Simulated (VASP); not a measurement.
# 1T-SnS2 monolayer and its bilayer, part 2 of 6

What are the lattice, gap and band positions of 1T-SnS2 monolayer, and what does a second sheet change?

VASP 6.6.1, plane waves and PAW; the level of theory is named at each step.

So far, gap on the k-mesh (eV): step 2 (relaxing the monolayer) 1.58.

### Step 3. A second relaxation

Level of this step: optB86b-vdW; plane waves and PAW (Sn, S) (VASP).

The plane waves were chosen for the start cell, so the relaxation is repeated from its end.

Input file INCAR:

```
SYSTEM = SnS2
PREC = Normal
ENCUT = 350
EDIFF = 1E-06
NELM = 120
ISMEAR = 0
SIGMA = 0.03
LREAL = .FALSE.
ALGO = Normal
GGA = MK
AGGAC = 0
LUSE_VDW = .TRUE.
PARAM1 = 0.1234
PARAM2 = 1
LASPH = .TRUE.
NBANDS = 14
LORBIT = 11
LWAVE = .FALSE.
LCHARG = .FALSE.
KPAR = 4
IBRION = 2
NSW = 30
ISIF = 3
EDIFFG = -0.015
POTIM = 0.4
IDIPOL = 3
LDIPOL = .TRUE.
DIPOL = 0.5 0.5 0.5
LATTICE_CONSTRAINTS = .TRUE. .TRUE. .FALSE.
```

Input file POSCAR:

```
SnS2
1.0
    3.6676826541      0.0000000000      0.0000000000
   -1.8338413270      3.1763063514      0.0000000000
    0.0000000000      0.0000000000     22.0000000000
Sn S
1 2
Direct
    0.0000000000      0.0000000000      0.5000000000
    0.3333333333      0.6666666667      0.4323772732
    0.6666666667      0.3333333333      0.5676227268
```

Input file KPOINTS:

```
Automatic mesh
0
Gamma
9 9 1
0 0 0
```

Potentials, in the order of the species: Sn and S (PBE family, release 64).

Command:

```bash
$ mpirun -np 4 vasp_std
```

What it wrote:

```text
[banner, memory and clock lines left out]
running    4 mpi-ranks, on    1 nodes
 distrk:  each k-point on    1 cores,    4 groups
 distr:  one band on    1 cores,    1 groups

 POSCAR found type information on POSCAR SnS
 POSCAR found :  2 types and       3 ions
 [... a notice as in an earlier step ...]

 [... a notice as in an earlier step ...]

 LDA part: xc-table for (Slater+PW92), standard interpolation
 POSCAR, INCAR and KPOINTS ok, starting setup
 FFT: planning ... GRIDC
 FFT: planning ... GRID_SOFT
 FFT: planning ... GRID
 WAVECAR not read
 entering main loop
       N       E                     dE             d eps       ncg     rms          rms(c)
DAV:   1     0.106172983895E+03    0.10617E+03   -0.39664E+03   336   0.582E+02
DAV:   2     0.484596537462E+01   -0.10133E+03   -0.94094E+02   602   0.125E+02
DAV:   3    -0.788321241066E+01   -0.12729E+02   -0.12541E+02   444   0.563E+01
DAV:   4    -0.822158623604E+01   -0.33837E+00   -0.33707E+00   438   0.113E+01
DAV:   5    -0.823041285219E+01   -0.88266E-02   -0.88236E-02   452   0.189E+00    0.803E+00
DAV:   6    -0.774003579526E+01    0.49038E+00   -0.65483E-01   462   0.456E+00    0.554E+00
DAV:   7    -0.769863626518E+01    0.41400E-01   -0.38285E-01   390   0.322E+00    0.107E+00
DAV:   8    -0.768573783042E+01    0.12898E-01   -0.44704E-02   426   0.128E+00    0.585E-01
DAV:   9    -0.768600296716E+01   -0.26514E-03   -0.42270E-03   390   0.426E-01    0.164E-01
DAV:  10    -0.768592932997E+01    0.73637E-04   -0.33928E-04   408   0.124E-01    0.144E-01
DAV:  11    -0.768599951018E+01   -0.70180E-04   -0.97142E-05   378   0.697E-02    0.315E-02
DAV:  12    -0.768601619939E+01   -0.16689E-04   -0.55573E-06   432   0.148E-02    0.957E-03
DAV:  13    -0.768606074327E+01   -0.44544E-04   -0.74457E-06   396   0.161E-02    0.835E-03
DAV:  14    -0.768606574349E+01   -0.50002E-05   -0.53257E-07   354   0.510E-03    0.384E-03
DAV:  15    -0.768607604602E+01   -0.10303E-04   -0.49986E-07   336   0.362E-03    0.309E-03
DAV:  16    -0.768611058135E+01   -0.34535E-04   -0.54088E-06   378   0.824E-03    0.329E-03
DAV:  17    -0.768611162819E+01   -0.10468E-05   -0.10518E-07   354   0.149E-03    0.198E-03
DAV:  18    -0.768611238677E+01   -0.75858E-06   -0.25178E-07   322   0.248E-03
   1 F= -.76861124E+01 E0= -.76861124E+01  d E =-.768611E+01
 curvature:   0.00 expect dE= 0.000E+00 dE for cont linesearch  0.000E+00
 trial: gam= 0.00000 g(F)=  0.108E-05 g(S)=  0.564E-05 ort = 0.000E+00 (trialstep = 0.100E+01)
 search vector abs. value=  0.672E-05
 reached required accuracy - stopping structural energy minimisation
```

Elapsed: 36 s, on 4 MPI ranks of Intel Xeon 6975P-C (Granite Rapids), shared host; peak memory 1.6 GiB; 2.3 min of CPU time.

From OUTCAR (step 3):

```text
  LATTYP: Found a hexagonal cell.
 ALAT       =     3.6676826541
 C/A-ratio  =     5.9983379356

The static configuration has the point symmetry D_3d.

 Found     12 irreducible k-points:

   ENCUT  =  350.0 eV  25.72 Ry    5.07 a.u.   5.59  5.59 33.56*2*pi/ulx,y,z

   NELECT =      16.0000    total number of electrons

 E-fermi :  -3.9753

 k-point     1 :       0.0000    0.0000    0.0000
  band No.  band energies     occupation
    ...
      4      -5.0436      2.00000
      5      -4.6179      2.00000
      6      -4.6179      2.00000
      7      -4.2422      2.00000
      8      -4.2422      2.00000
      9      -1.7949      0.00000
     10      -0.2875      0.00000
     11       1.2808      0.00000
     12       1.2808      0.00000
     13       1.7868      0.00000
    ...

 k-point     2 :       0.1111    0.0000    0.0000
  band No.  band energies     occupation
    ...
      4      -5.5317      2.00000
      5      -4.9768      2.00000
      6      -4.9731      2.00000
      7      -4.7484      2.00000
      8      -4.1583      2.00000
      9      -1.3593      0.00000
     10       0.2974      0.00000
     11       1.0837      0.00000
     12       1.5676      0.00000
     13       1.9203      0.00000
    ...

Total vdW correction in eV:      3.9037014

  Total       -0.0148095     -0.0148095     -0.0201467     -0.0000000     -0.0000000      0.0000000
  in kB       -0.0925793     -0.0925793     -0.1259440     -0.0000000     -0.0000000      0.0000000
  external PRESSURE =      -0.1037009 kB  Pullay stress =       0.0000000 kB

  energy-cutoff  :      350.00
  volume of cell :      256.29
      direct lattice vectors                 reciprocal lattice vectors
     3.667682654  0.000000000  0.000000000     0.272651724  0.157415546  0.000000000
    -1.833841327  3.176306351  0.000000000     0.000000000  0.314831093  0.000000000
     0.000000000  0.000000000 22.000000000     0.000000000  0.000000000  0.045454545

 POSITION                                       TOTAL-FORCE (eV/Angst)
 -----------------------------------------------------------------------------------
      0.00000      0.00000     11.00000         0.000000      0.000000      0.000000
     -0.00000      2.11754      9.51230        -0.000000      0.000000      0.003736
      1.83384      1.05877     12.48770         0.000000     -0.000000     -0.003736
 -----------------------------------------------------------------------------------
    total drift:                               -0.000000     -0.000000      0.000000

  FREE ENERGIE OF THE ION-ELECTRON SYSTEM (eV)
  ---------------------------------------------------
  free  energy   TOTEN  =        -7.6861123868 eV

  energy  without entropy=       -7.6861123868  energy(sigma->0) =       -7.68611239

Total vdW correction in eV:      3.9037003

 vacuum level on the upper side and lower side of the slab         2.359         2.359

[... 6 parts as in an earlier step ...]

[... 7 further parts left out ...]
```

CONTCAR:

```
SnS2
   1.00000000000000
     3.6676826541000001    0.0000000000000000    0.0000000000000000
    -1.8338413270000000    3.1763063514000001    0.0000000000000000
     0.0000000000000000    0.0000000000000000   22.0000000000000000
  Sn              S
     1     2
Direct
     0.0000000000000000    0.0000000000000000    0.5000000000000000
     0.3333333332999970    0.6666666667000030    0.4323772731999966
     0.6666666667000030    0.3333333332999970    0.5676227268000034
```

Little changed from the start: no atom moved by 0.005 Å and no cell edge by 0.1 %.

This step gave:

```yaml
electronic_steps: 18
fermi_energy: -3.975 eV
gap_on_the_k_mesh: 1.585 eV
```

The start already met the threshold, so nothing moved.

### Step 4. Potential and states of the slab

A static run writes the electrostatic potential without exchange and correlation (LVHAR), which is flat in the vacuum and gives the level to count from. The dipole correction cancels the field that unlike faces would set up across the vacuum.

Input file INCAR:

```
SYSTEM = SnS2
PREC = Normal
ENCUT = 350
EDIFF = 1E-06
NELM = 120
ISMEAR = 0
SIGMA = 0.03
LREAL = .FALSE.
ALGO = Fast
GGA = MK
AGGAC = 0
LUSE_VDW = .TRUE.
PARAM1 = 0.1234
PARAM2 = 1
LASPH = .TRUE.
NBANDS = 14
LORBIT = 11
LWAVE = .FALSE.
LCHARG = .TRUE.
IDIPOL = 3
LDIPOL = .TRUE.
DIPOL = 0.5 0.5 0.5
LVHAR = .TRUE.
LVACPOTAV = .TRUE.
NEDOS = 1500
LELF = .TRUE.
```

POSCAR is that of step 3.

KPOINTS is that of step 3.

Input file KPOINTS_OPT:

```
Line mode
14
Line-mode
Reciprocal
  0.00000000   0.00000000   0.00000000 GAMMA
  0.50000000   0.00000000   0.00000000 M

  0.50000000   0.00000000   0.00000000 M
  0.33333333   0.33333333   0.00000000 K

  0.33333333   0.33333333   0.00000000 K
  0.00000000   0.00000000   0.00000000 GAMMA
```

Command:

```bash
$ mpirun -np 4 vasp_std
```

What it wrote:

```text
[banner, memory and clock lines left out]
running    4 mpi-ranks, on    1 nodes
 distrk:  each k-point on    4 cores,    1 groups
 distr:  one band on    1 cores,    4 groups

 POSCAR found type information on POSCAR SnS
 POSCAR found :  2 types and       3 ions
 [... a notice as in an earlier step ...]

 [... a notice as in an earlier step ...]

 LDA part: xc-table for (Slater+PW92), standard interpolation
|                                                                             |
|           W    W    AA    RRRRR   N    N  II  N    N   GGGG   !!!           |
|           W    W   A  A   R    R  NN   N  II  NN   N  G    G  !!!           |
|           W    W  A    A  R    R  N N  N  II  N N  N  G       !!!           |
|           W WW W  AAAAAA  RRRRR   N  N N  II  N  N N  G  GGG   !            |
|           WW  WW  A    A  R   R   N   NN  II  N   NN  G    G                |
|           W    W  A    A  R    R  N    N  II  N    N   GGGG   !!!           |
|                                                                             |
|     The number of bands has been changed from the values supplied in        |
|     The orbitals not found in the WAVECAR file will be initialized with     |
|     random numbers, which is usually adequate. For correlated               |
|     calculations, however, you should redo the groundstate calculation.     |
|     I found NBANDS = 14. Now, NBANDS = 16.                                  |
|                                                                             |

 POSCAR, INCAR and KPOINTS ok, starting setup
 FFT: planning ... GRIDC
 FFT: planning ... GRID_SOFT
 FFT: planning ... GRID
 WAVECAR not read
 entering main loop
       N       E                     dE             d eps       ncg     rms          rms(c)
DAV:   1     0.102508861200E+03    0.10251E+03   -0.39142E+03   392   0.512E+02
DAV:   2     0.458580682636E+01   -0.97923E+02   -0.89401E+02   616   0.120E+02
DAV:   3    -0.792315587405E+01   -0.12509E+02   -0.12315E+02   512   0.503E+01
DAV:   4    -0.822292984076E+01   -0.29977E+00   -0.29905E+00   480   0.965E+00
DAV:   5    -0.823044457001E+01   -0.75147E-02   -0.75141E-02   504   0.158E+00    0.806E+00
RMM:   6    -0.774001051440E+01    0.49043E+00   -0.60870E-01   449   0.319E+00    0.553E+00
RMM:   7    -0.770892780336E+01    0.31083E-01   -0.46961E-01   460   0.298E+00    0.133E+00
RMM:   8    -0.768597630715E+01    0.22951E-01   -0.65338E-02   463   0.133E+00    0.211E-01
RMM:   9    -0.768592116753E+01    0.55140E-04   -0.63329E-03   491   0.535E-01    0.125E-01
RMM:  10    -0.768594989790E+01   -0.28730E-04   -0.10748E-03   520   0.204E-01    0.336E-02
RMM:  11    -0.768603207168E+01   -0.82174E-04   -0.23890E-04   490   0.100E-01    0.140E-02
RMM:  12    -0.768603900091E+01   -0.69292E-05   -0.50452E-05   531   0.450E-02    0.857E-03
RMM:  13    -0.768606036266E+01   -0.21362E-04   -0.16507E-05   509   0.221E-02    0.296E-03
RMM:  14    -0.768607014964E+01   -0.97870E-05   -0.32745E-06   446   0.982E-03    0.334E-03
RMM:  15    -0.768610447051E+01   -0.34321E-04   -0.49164E-06   481   0.965E-03    0.310E-03
RMM:  16    -0.768610509508E+01   -0.62457E-06   -0.10452E-06   425   0.451E-03
|                                                                             |
|           W    W    AA    RRRRR   N    N  II  N    N   GGGG   !!!           |
|           W    W   A  A   R    R  NN   N  II  NN   N  G    G  !!!           |
|           W    W  A    A  R    R  N N  N  II  N N  N  G       !!!           |
|           W WW W  AAAAAA  RRRRR   N  N N  II  N  N N  G  GGG   !            |
|           WW  WW  A    A  R   R   N   NN  II  N   NN  G    G                |
|           W    W  A    A  R    R  N    N  II  N    N   GGGG   !!!           |
|                                                                             |
|     Did not find any points to average over, which means that no vacuum     |
|     field-free region was found. Please increase the size of  your cell     |
|     in the dimension of the dipole correction to obtain accurate            |
|     workfunction values.                                                    |
|                                                                             |

   1 F= -.76861051E+01 E0= -.76861051E+01  d E =-.962904E-12
 Start KPOINTS_OPT (optional k-point list driver)
k-point batch [1-12\42]
       N       E                     dE             ncg
DAV:   1    -0.441739039009E+03   -0.23963E+04      384
DAV:   2    -0.149731926281E+04   -0.10556E+04      592
DAV:   3    -0.164245259883E+04   -0.14513E+03      512
DAV:   4    -0.164557254101E+04   -0.31199E+01      464
DAV:   5    -0.164564962957E+04   -0.77089E-01      512
DAV:   6    -0.164565256127E+04   -0.29317E-02      544
DAV:   7    -0.164565261030E+04   -0.49032E-04      552
DAV:   8    -0.164565261138E+04   -0.10780E-05      368
DAV:   9    -0.164565261146E+04   -0.79500E-07      304
[...]
k-point batch [37-42\42]
       N       E                     dE             ncg
DAV:   1     0.174295833754E+04   -0.54802E+03      192
DAV:   2     0.123416984983E+04   -0.50879E+03      296
DAV:   3     0.115811145360E+04   -0.76058E+02      264
DAV:   4     0.115645982938E+04   -0.16516E+01      224
DAV:   5     0.115640917954E+04   -0.50650E-01      256
DAV:   6     0.115640776367E+04   -0.14159E-02      256
DAV:   7     0.115640775464E+04   -0.90254E-05      264
DAV:   8     0.115640775446E+04   -0.17993E-06      192
```

Wall time 15 s (4 MPI ranks); peak memory 0.92 GiB; 56 s of CPU time.

OUTCAR, selected parts (step 4):

```text
The static configuration has the point symmetry D_3d.

 Found     12 irreducible k-points:

   k-points           NKPTS =     12   k-points in BZ     NKDIM =     12   number of bands    NBANDS=     16

   NELECT =      16.0000    total number of electrons

 E-fermi :  -4.0228

 k-point     1 :       0.0000    0.0000    0.0000
  band No.  band energies     occupation
    ...
      4      -5.0456      2.00000
      5      -4.6199      2.00000
      6      -4.6199      2.00000
      7      -4.2442      2.00000
      8      -4.2442      2.00000
      9      -1.7970      0.00000
     10      -0.2897      0.00000
     11       1.2786      0.00000
     12       1.2786      0.00000
     13       1.7386      0.00000
    ...

 k-point     2 :       0.1111    0.0000    0.0000
  band No.  band energies     occupation
    ...
      4      -5.5337      2.00000
      5      -4.9789      2.00000
      6      -4.9751      2.00000
      7      -4.7504      2.00000
      8      -4.1603      2.00000
      9      -1.3614      0.00000
     10       0.2951      0.00000
     11       1.0786      0.00000
     12       1.5654      0.00000
     13       1.8750      0.00000
    ...

Total vdW correction in eV:      3.9036853

  Total       -0.0170690     -0.0170690     -0.0220798     -0.0000000      0.0000000      0.0000000
  in kB       -0.1067045     -0.1067045     -0.1380284     -0.0000000      0.0000000      0.0000000
  external PRESSURE =      -0.1171458 kB  Pullay stress =       0.0000000 kB

 POSITION                                       TOTAL-FORCE (eV/Angst)
 -----------------------------------------------------------------------------------
      0.00000      0.00000     11.00000        -0.000000      0.000000      0.000000
     -0.00000      2.11754      9.51230         0.000000      0.000000      0.003874
      1.83384      1.05877     12.48770         0.000000      0.000000     -0.003874
 -----------------------------------------------------------------------------------
    total drift:                               -0.000000     -0.000000      0.000000

  FREE ENERGIE OF THE ION-ELECTRON SYSTEM (eV)
  ---------------------------------------------------
  free  energy   TOTEN  =        -7.6861050951 eV

  energy  without entropy=       -7.6861050951  energy(sigma->0) =       -7.68610510

Total vdW correction in eV:      3.9037329

 vacuum level on the upper side and lower side of the slab         2.731         2.731

[... 9 parts as in an earlier step ...]

[... 5 further parts left out ...]
```

Numbers from this step:

```
electronic steps                                  : 16
Fermi energy                                      : -4.023 eV
least gap on mesh and path                        : 1.521 eV
least direct gap on mesh and path                 : 1.785 eV
vacuum levels                                     : 2.731, 2.731 eV
ionisation potentials of the upper and lower face : 6.887, 6.887 eV
electron affinities of the upper and lower face   : 5.366, 5.366 eV
```

The electronic bands at the labelled points (eV, zero at the valence-band top; v1 is the highest filled band, c1 the lowest empty one):

```csv
point,v4,v3,v2,v1,c1,c2,c3,c4
Γ,-0.46,-0.46,-0.09,-0.09,2.36,3.87,5.44,5.44
0.54 of the way,-1.81,-1.62,-0.61,-0.09,2.43,4.90,6.13,6.44
M,-2.19,-2.03,-0.53,-0.26,1.52,4.77,6.27,6.33
0.54 of the way,-3.07,-2.37,-0.76,-0.49,2.33,5.85,6.09,6.68
K,-3.52,-3.11,-0.66,-0.66,2.59,6.08,6.08,7.50
0.46 of the way,-2.74,-1.41,-0.89,-0.33,2.80,5.55,5.95,6.37
Γ,-0.46,-0.46,-0.09,-0.09,2.36,3.87,5.44,5.44
```

Of the projections kept (Sn, S), the largest for each band there; the rest of the weight can lie on other orbitals:

```csv
point,v4,v3,v2,v1,c1,c2,c3,c4
Γ,S 0.76,S 0.76,S 0.86,S 0.86,S 0.54,Sn 0.74,Sn 0.87,Sn 0.87
M,S 0.59,S 0.70,S 0.88,S 0.87,Sn 0.54,Sn 0.61,Sn 0.69,Sn 0.83
K,S 0.59,S 0.54,S 0.89,S 0.89,S 0.57,Sn 0.56,Sn 0.56,Sn 0.67
Γ,S 0.76,S 0.76,S 0.86,S 0.86,S 0.54,Sn 0.74,Sn 0.87,Sn 0.87
```

Zero at the Fermi level. Table of planar average of the electrostatic potential by height:

```csv
height (Å),planar average of the electrostatic potential (eV)
0,6.75
1,6.75
2,6.75
3,6.75
4,6.75
5,6.75
6,6.75
7,6.73
8,6.37
9,-1.58
10,-6.41
11,-8.45
12,-6.41
13,-1.58
14,6.37
15,6.73
16,6.75
17,6.75
18,6.75
19,6.75
20,6.75
21,6.75
```

Density of states in the PAW spheres, an atom over height of the layer and energy from the Fermi level.

Ten even steps from '_' (0.00 states/eV) to '@' (1.41 states/eV), each cell a mean:
```
______
..__..
##::##
@@--@@
::__::
::::::
------
------
--==--
..::..
..::..
..--..
..::..
______
__..__
__::__
__::__
__--__
__==__
__==__
______
______
```
Columns: height of the layer (Å) from 9.5 to 12.5; rows upwards: energy from the Fermi level (eV) from -7.9 to 0.5.

Valence density in the ca plane at fractional y = 0.000, with atoms of Sn within 0.2 Å of it. It is the smooth field of the valence electrons, not physical close to the nuclei.

Ten even steps from '0' (-0.10 e/Å³) to '9' (0.37 e/Å³), each cell a mean:
```
22222222222222222223456313654322222222222222
22222222222222222233467656764322222222222222
22222222222222222235677666776532222222222222
22222222222222222357887555788753222222222222
22222222222222222358996545799853222222222222
22222222222222222358987555789753222222222222
22222222222222222346777666777643222222222222
22222222222222222234567666765432222222222222
22222222222222222223466434664322222222222222
22222222222222222223455202554322222222222222
```
Columns run along c (16.0 Å, from fractional 0.10 to 0.83 of the cell), rows up along a (3.7 Å). Atoms in or near the plane, at fractional coordinates: Sn at (0.50, 0.00).

ELF in the ca plane at fractional y = 0.000, with atoms of Sn within 0.2 Å of it. It is the smooth field of the valence electrons, not physical close to the nuclei.

Ten even steps from '0' (0.00) to '9' (0.76), each cell a mean:
```
00000000000000000000269999962100000000000000
00000000001000000012468999864210000000000000
00000000001000001356777777777653200000000000
00000000000000024689987434689986420000000000
00000000000000125899996313689998531000000000
00000000000000025799996323689997521000000000
00000000000000012567887656788775310000000000
00000000000000000134568888865431000000200000
00000000001000000001369999963100000000000000
00000100000000000000269999962000000000000001
```
Columns run along c (16.0 Å, from fractional 0.10 to 0.83 of the cell), rows up along a (3.7 Å). Atoms in or near the plane, at fractional coordinates: Sn at (0.50, 0.00).

The map of layer states is cut here 0.5 eV above the Fermi level, so it leaves out the states above that.

The vacuum level lies 6.89 eV above the highest filled level at the upper face; both faces agree, as the slab has next to no dipole.

The program found no field-free point at its default tolerance, but its printed level agrees with the flat part of the planar average.

(Part 2 of 6 ends here.)

[Lines on the potential files, build, host, timing and source positions are cut from VASP's logs without a mark.]

[Logs are printed without paths, hosts, clocks, repeated set-up lines and the standing remarks that a program may print on its own settings, such as how far it seeks lower states.]

[Hosts, paths, dates, database ids (printed as entryN), source tags and the programs' standing remarks are cut or masked in the printed files.]

[Runs that stopped without an error message from VASP are left out.]

[In band tables of VASP the shares of atoms and orbitals are scaled to a sum of 1 inside the atoms' spheres.]
